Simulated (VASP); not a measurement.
These are PBEsol GGA with spin-orbit coupling, VASP's PBE PAW potentials (set 64) (plane waves; VASP 6.6.1) values and carry that method's errors.

VASP ran on this input.

KPOINTS_OPT:
```
k-points along high-symmetry lines
5
Line-mode
Reciprocal
  0.000000   0.000000   0.000000 ! GAMMA
 -0.000000   0.500000   0.000000 ! M

 -0.000000   0.500000   0.000000 ! M
 -0.333333   0.666667   0.000000 ! K

 -0.333333   0.666667   0.000000 ! K
  0.000000   0.000000   0.000000 ! GAMMA

  0.000000   0.000000   0.000000 ! GAMMA
  0.000000   0.000000   0.500000 ! A

  0.000000   0.000000   0.500000 ! A
 -0.000000   0.500000   0.500000 ! L

 -0.000000   0.500000   0.500000 ! L
 -0.333333   0.666667   0.500000 ! H

 -0.333333   0.666667   0.500000 ! H
  0.000000   0.000000   0.500000 ! A

 -0.000000   0.500000   0.500000 ! L
 -0.000000   0.500000   0.000000 ! M

 -0.333333   0.666667   0.500000 ! H
 -0.333333   0.666667   0.000000 ! K
```

File KPOINTS:
```
Automatic mesh
0
Gamma
7 7 2
0 0 0
```

### POSCAR
```
MoSe2
25.8819530
  0.0631411932  -0.1093637706   0.0000000000
  0.0631411932   0.1093637706   0.0000000000
  0.0000000000   0.0000000000   0.5000000088
Mo Se
2 4
Cart
  0.0631411932   0.0364546631   0.1250000022
  0.0631411932  -0.0364546631   0.3750000066
  0.0631411932   0.0364546631   0.4394127452
  0.0631411932  -0.0364546631   0.1894127408
  0.0631411932  -0.0364546631   0.0605872636
  0.0631411932   0.0364546631   0.3105872680
```

### INCAR
```
# general
SYSTEM     = MoSe2
PREC       = Accurate
ENCUT      = 400   # plane-wave cut-off (eV)
LREAL      = F
LASPH      = T

# electronic loop
EDIFF      = 1E-6   # SCF stop (eV)
NELM       = 100
ALGO       = Normal   # blocked Davidson
LMAXMIX    = 4   # l cut-off of mixed one-centre charges

# smearing
ISMEAR     = 0   # Gaussian
SIGMA      = 0.05   # width (eV)

# functional
GGA        = PS   # PBEsol
GGA_COMPAT = F

# spin
MAGMOM     = 0 0 0 0 0 0 0 0 0 0 0 0 0 0 0 0 0 0
LSORBIT    = T

# output
LWAVE      = F
LCHARG     = F
```

POTCAR, in this order: Mo_sv Se (PBE.64 set). Program: vasp_ncl.

Q: What will the output report for the number of irreducible k-points (NKPTS), number of bands (NBANDS), largest plane-wave count, number of space-group operations, FFT grid (NGX, NGY, NGZ)?

A: 
| Property | Value |
|---|---|
| number of irreducible k-points (NKPTS) | 16 |
| number of bands (NBANDS) | 62 |
| largest plane-wave count | 4428 |
| number of space-group operations | 24 |
| FFT grid (NGX, NGY, NGZ) | 24 × 24 × 84 |

The compound is MoSe2 in the 2H layered structure. It was relaxed first.
